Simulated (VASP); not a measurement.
Energy against volume of IrO2 (rutile). Method: optB86b-vdW, VASP's PBE PAW potentials (set 64) (plane waves; VASP). Run with 520 eV cut-off, 7×7×10 Γ-centred mesh, first-order Methfessel-Paxton smearing of 0.10 eV, potentials Ir O.

Shape and ions are relaxed at each volume.

```json
[
 {"V (Å³/atom)": "10.488", "E (eV/atom)": "-5.25433"},
 {"V (Å³/atom)": "10.813", "E (eV/atom)": "-5.26400"},
 {"V (Å³/atom)": "11.137", "E (eV/atom)": "-5.25676"},
 {"V (Å³/atom)": "11.461", "E (eV/atom)": "-5.23530"}
]
```

Q: Fit these four points and predict the energy of the run at 10.164 Å³/atom.

A: A cubic in V^(−2/3), the third-order Birch-Murnaghan form, passes through the four points with V0 = 10.83 Å³/atom and B0 = 276 GPa, and gives -5.2247 eV/atom there. The run gave -5.2246 eV/atom, +0.0 meV/atom from the fit; all five points give B0 = 276 GPa.

The compound is IrO2 in the rutile structure. It was relaxed first.
